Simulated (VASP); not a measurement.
Calculation: LDA (Ceperley-Alder, Perdew-Zunger), VASP's LDA PAW potentials (set 64) (plane waves; VASP 6.6.1).

VASP ran on this input.

KPOINTS:
```
Automatic mesh
0
Gamma
9 9 8
0 0 0
```

File POSCAR:
```
SnO
1
    3.8073966070     0.0000000000     0.0000000000
    0.0000000000     3.8073966070     0.0000000000
    0.0000000000     0.0000000000     4.6859038551
Sn O
2 2
Direct
  0.5000000000   0.0000000000   0.7524157756
  0.0000000000   0.5000000000   0.2475842244
  0.5000000000   0.5000000000   0.0000000000
  0.0000000000   0.0000000000   0.0000000000
```

### INCAR
```
ALGO = Normal
EDIFF = 1E-6
EDIFFG = -0.005
ENCUT = 620
IBRION = 2
ISIF = 4
ISMEAR = 0
LASPH = .TRUE.
LCHARG = .FALSE.
LMAXMIX = 4
LREAL = .FALSE.
LWAVE = .FALSE.
NELM = 100
NSW = 40
PREC = Accurate
SIGMA = 0.05
SYSTEM = SnO
```

POTCAR, in this order: Sn_d O (LDA.64 set). Program: vasp_std.

The run wrote:

**OUTCAR**
```
 ion  position               nearest neighbor table
   1  0.500  0.000  0.752-   3 2.23   4 2.23   3 2.23   4 2.23   2 3.55   2 3.55   2 3.55   2 3.55
                             2 3.58   2 3.58   2 3.58   2 3.58
   2  0.000  0.500  0.248-   3 2.23   4 2.23   4 2.23   3 2.23   1 3.55   1 3.55   1 3.55   1 3.55
                             1 3.58   1 3.58   1 3.58   1 3.58
   3  0.500  0.500  0.000-   1 2.23   2 2.23   1 2.23   2 2.23
   4  0.000  0.000  0.000-   1 2.23   2 2.23   2 2.23   1 2.23
  LATTYP: Found a simple tetragonal cell.
 ALAT       =     3.8073966070
 C/A-ratio  =     1.2307369940
 Subroutine PRICEL returns:
 Original cell was already a primitive cell.
 Subroutine GETGRP returns: Found 16 space group operations
The static configuration has the point symmetry D_2d.
 The point group associated with its full space group is D_4h.
The dynamic configuration has the point symmetry D_2d.
 Subroutine INISYM returns: Found 16 space group operations
 Subroutine IBZKPT returns following result:
 Found     75 irreducible k-points:

 Following reciprocal coordinates:
            Coordinates               Weight
  0.000000  0.000000  0.000000      1.000000
  0.111111  0.000000  0.000000      4.000000
  0.222222  0.000000  0.000000      4.000000
  0.333333  0.000000  0.000000      4.000000
  0.444444  0.000000  0.000000      4.000000
  0.111111  0.111111  0.000000      4.000000
  0.222222  0.111111  0.000000      8.000000
  0.333333  0.111111  0.000000      8.000000
  0.444444  0.111111  0.000000      8.000000
  0.222222  0.222222  0.000000      4.000000
  0.333333  0.222222  0.000000      8.000000
  0.444444  0.222222  0.000000      8.000000
  0.333333  0.333333  0.000000      4.000000
  0.444444  0.333333  0.000000      8.000000
  0.444444  0.444444  0.000000      4.000000
  0.000000  0.000000  0.125000      2.000000
  0.111111  0.000000  0.125000      8.000000
  0.222222  0.000000  0.125000      8.000000
...
```

File OSZICAR:
```
       N       E                     dE             d eps       ncg     rms          rms(c)
DAV:   1     0.419052430357E+03    0.41905E+03   -0.22923E+04  3632   0.286E+03
DAV:   2     0.312050167906E+02   -0.38785E+03   -0.38182E+03  3832   0.624E+02
DAV:   3    -0.269303763455E+02   -0.58135E+02   -0.57273E+02  4392   0.202E+02
DAV:   4    -0.292302782609E+02   -0.22999E+01   -0.22973E+01  4040   0.443E+01
DAV:   5    -0.292945805708E+02   -0.64302E-01   -0.64295E-01  4760   0.769E+00    0.113E+01
DAV:   6    -0.258370717037E+02    0.34575E+01   -0.23946E+01  6104   0.533E+01    0.490E+00
DAV:   7    -0.257725986914E+02    0.64473E-01   -0.22956E+00  4152   0.101E+01    0.250E+00
DAV:   8    -0.257455577815E+02    0.27041E-01   -0.60259E-01  5224   0.547E+00    0.102E+00
DAV:   9    -0.257198547951E+02    0.25703E-01   -0.16434E-01  5592   0.390E+00    0.243E-01
DAV:  10    -0.257217197149E+02   -0.18649E-02   -0.20693E-02  5272   0.124E+00    0.227E-01
DAV:  11    -0.257204966686E+02    0.12230E-02   -0.67434E-03  5648   0.769E-01    0.224E-02
DAV:  12    -0.257205708217E+02   -0.74153E-04   -0.73809E-04  3784   0.168E-01    0.396E-02
DAV:  13    -0.257205630623E+02    0.77593E-05   -0.23334E-05  5880   0.538E-02    0.225E-02
DAV:  14    -0.257205571671E+02    0.58953E-05   -0.33760E-05  4128   0.490E-02    0.141E-03
DAV:  15    -0.257205574203E+02   -0.25327E-06   -0.26693E-06  3480   0.112E-02
   1 F= -.25720557E+02 E0= -.25720319E+02  d E =-.257206E+02
       N       E                     dE             d eps       ncg     rms          rms(c)
DAV:   1    -0.257199209318E+02    0.63624E-03   -0.39750E+00  4376   0.125E+01    0.473E-01
DAV:   2    -0.257315254349E+02   -0.11605E-01   -0.12903E-01  5336   0.329E+00    0.183E-01
DAV:   3    -0.257310529586E+02    0.47248E-03   -0.15383E-03  4576   0.521E-01    0.118E-01
DAV:   4    -0.257308096046E+02    0.24335E-03   -0.50519E-04  5296   0.423E-01    0.264E-02
DAV:   5    -0.257308163070E+02   -0.67024E-05   -0.14903E-04  4704   0.125E-01    0.963E-03
DAV:   6    -0.257308161235E+02    0.18356E-06   -0.10546E-05  4912   0.457E-02    0.498E-03
DAV:   7    -0.257308161235E+02   -0.17280E-10   -0.70122E-07  2240   0.102E-02
   2 F= -.25730816E+02 E0= -.25730755E+02  d E =-.102587E-01
       N       E                     dE             d eps       ncg     rms          rms(c)
DAV:   1    -0.257306529624E+02    0.16316E-03   -0.24408E-01  4384   0.310E+00    0.111E-01
DAV:   2    -0.257313025136E+02   -0.64955E-03   -0.73211E-03  5336   0.807E-01    0.437E-02
DAV:   3    -0.257312742219E+02    0.28292E-04   -0.93803E-05  4584   0.120E-01    0.274E-02
DAV:   4    -0.257312611531E+02    0.13069E-04   -0.26129E-05  5264   0.931E-02    0.671E-03
DAV:   5    -0.257312614953E+02   -0.34217E-06   -0.82410E-06  3968   0.293E-02
   3 F= -.25731261E+02 E0= -.25731229E+02  d E =-.107041E-01
       N       E                     dE             d eps       ncg     rms          rms(c)
DAV:   1    -0.257376036146E+02   -0.63425E-02   -0.25764E-01  4016   0.430E+00    0.435E-01
DAV:   2    -0.257345827524E+02    0.30209E-02   -0.10657E-02  4840   0.156E+00    0.266E-01
DAV:   3    -0.257327659879E+02    0.18168E-02   -0.19475E-03  5184   0.684E-01    0.540E-02
DAV:   4    -0.257327401120E+02    0.25876E-04   -0.43838E-04  5288   0.184E-01    0.189E-02
DAV:   5    -0.257327389930E+02    0.11190E-05   -0.57236E-05  4432   0.634E-02    0.503E-03
DAV:   6    -0.257327377687E+02    0.12244E-05   -0.53573E-06  3736   0.233E-02    0.190E-03
DAV:   7    -0.257327378038E+02   -0.35127E-07   -0.70036E-07  2104   0.110E-02
   4 F= -.25732738E+02 E0= -.25732679E+02  d E =-.147631E-02
       N       E                     dE             d eps       ncg     rms          rms(c)
DAV:   1    -0.257430113286E+02   -0.10274E-01   -0.50254E-01  4024   0.601E+00    0.608E-01
DAV:   2    -0.257371052678E+02    0.59061E-02   -0.20647E-02  4792   0.214E+00    0.372E-01
DAV:   3    -0.257335592552E+02    0.35460E-02   -0.38469E-03  5184   0.935E-01    0.743E-02
DAV:   4    -0.257335086099E+02    0.50645E-04   -0.80494E-04  5272   0.251E-01    0.262E-02
DAV:   5    -0.257335062226E+02    0.23872E-05   -0.10535E-04  4440   0.853E-02    0.669E-03
DAV:   6    -0.257335040751E+02    0.21475E-05   -0.10541E-05  4216   0.307E-02    0.269E-03
DAV:   7    -0.257335041134E+02   -0.38260E-07   -0.10247E-06  2528   0.139E-02
   5 F= -.25733504E+02 E0= -.25733391E+02  d E =-.224262E-02
```

### OUTCAR
```
------------------------ aborting loop because EDIFF is reached ----------------------------------------
  FORCE on cell =-STRESS in cart. coord.  units (eV):
  Direction    XX          YY          ZZ          XY          YZ          ZX
  --------------------------------------------------------------------------------------
  Total       -0.4746028     -0.4746028     -0.4740150      0.0000000      0.0000000      0.0000000
  in kB      -11.1941532    -11.1941532    -11.1802906      0.0000000      0.0000000      0.0000000
  external PRESSURE =     -11.1895323 kB  Pullay stress =       0.0000000 kB
  volume of cell :       67.93
      direct lattice vectors                 reciprocal lattice vectors
     3.783257927  0.000000000  0.000000000     0.264322449  0.000000000  0.000000000
     0.000000000  3.783257927  0.000000000     0.000000000  0.264322449 -0.000000000
     0.000000000  0.000000000  4.745890452     0.000000000  0.000000000  0.210708614
 POSITION                                       TOTAL-FORCE (eV/Angst)
 -----------------------------------------------------------------------------------
      1.89163      0.00000      3.59791         0.000000      0.000000      0.000909
      0.00000      1.89163      1.14798         0.000000     -0.000000     -0.000909
      1.89163      1.89163      0.00000         0.000000     -0.000000      0.000000
      0.00000      0.00000      0.00000         0.000000      0.000000      0.000000
 -----------------------------------------------------------------------------------
    total drift:                                0.000000     -0.000000     -0.000000
  FREE ENERGIE OF THE ION-ELECTRON SYSTEM (eV)
  ---------------------------------------------------
  free  energy   TOTEN  =       -25.7335041134 eV

  energy  without entropy=      -25.7332775890  energy(sigma->0) =      -25.73339085

 reached required accuracy - stopping structural energy minimisation
```
(Selected blocks of OUTCAR.)

### CONTCAR
```
SnO
   1.00000000000000
     3.7832579266042639    0.0000000000000000    0.0000000000000000
     0.0000000000000000    3.7832579266042639    0.0000000000000000
     0.0000000000000000    0.0000000000000000    4.7458904517683580
  Sn              O
     2     2
Direct
     0.5000000000000000    0.0000000000000000    0.7581116497605975
     0.0000000000000000    0.5000000000000000    0.2418883502394026
     0.5000000000000000    0.5000000000000000    0.0000000000000000
     0.0000000000000000    0.0000000000000000    0.0000000000000000
```

The compound is SnO in the litharge structure. This cell is one point of a volume scan, at 1.03 of the reference volume. Symmetry was kept, so distortions that lower it aren't found.
